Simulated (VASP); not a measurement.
VASP runs on YGe (atoms displaced from the space group 63 structure) share one base input (PBEsol GGA, plane waves, VASP's PBE PAW potentials (set 64)) and change the settings named in each case.

INCAR:
```
LASPH  =  .TRUE.
LREAL  =  .FALSE.
GGA  =  PS   # PBEsol
ALGO  =  Normal   # blocked Davidson
NELM  =  100
SIGMA  =  0.136   # width (eV)
LMAXMIX  =  4
ISMEAR  =  -1
LWAVE  =  .FALSE.
ISIF  =  2   # forces and stress, cell fixed
ENCUT  =  300   # plane-wave cut-off (eV)
EDIFF  =  1E-6
PREC  =  Accurate
LCHARG  =  .FALSE.
SYSTEM  =  YGe
```

### KPOINTS
```
K-points
0
Gamma
  4 4 4
0 0 0
```

### POSCAR
```
YGe
1
    2.1412800000    -5.3622000000     0.0000000000
    2.1412800000     5.3622000000     0.0000000000
    0.0000000000     0.0000000000     3.9546000000
Y Ge
2 2
Direct
  0.1432840000   0.8714510000   0.2486220000
  0.8660000000   0.1446020000   0.7433660000
  0.4177620000   0.5850120000   0.2709150000
  0.5729550000   0.3989360000   0.7370970000
```

POTCAR, in this order: Y_sv Ge_d (PBE.64 set). Program: vasp_std.

| change | E(σ→0) (eV/atom) | pressure (GPa) | largest force (eV/Å) | −TS (eV) |
|---|---|---|---|---|
| base run | -6.8284 | -2.59 | 0.723 | -0.1096 |
| GGA removed, POTCAR Y_sv Ge_d (LDA.64 set) | -7.0327 | -4.86 | 0.680 | -0.1128 |
| GGA_COMPAT = .FALSE., LNONCOLLINEAR = .TRUE., LSORBIT = .TRUE., MAGMOM = 0.0 0.0 0.0 0.0 0.0 0.0 0.0 0.0 0.0 0.0 0.0 0.0, program vasp_ncl | -6.8574 | -2.58 | 0.723 | -0.1097 |
| KPOINTS 2×2×2 Γ-centred mesh | -6.8223 | -3.21 | 1.083 | -0.1103 |
 Energies of different potentials or functionals have different zeros.  At 300 eV the pressure can carry a Pulay error.

Left out are runs that ran out of time, are held back, or changed the cell or the kind of run, fixed moments of cells without a moment, rows past the twelfth, gaps on odd meshes, pressures of charged cells and columns that move by less than the noise.

The structure comes from a computed database's YGe entry; how it stands against other phases isn't given here. The cell was not relaxed at this level, its atoms were moved at random.
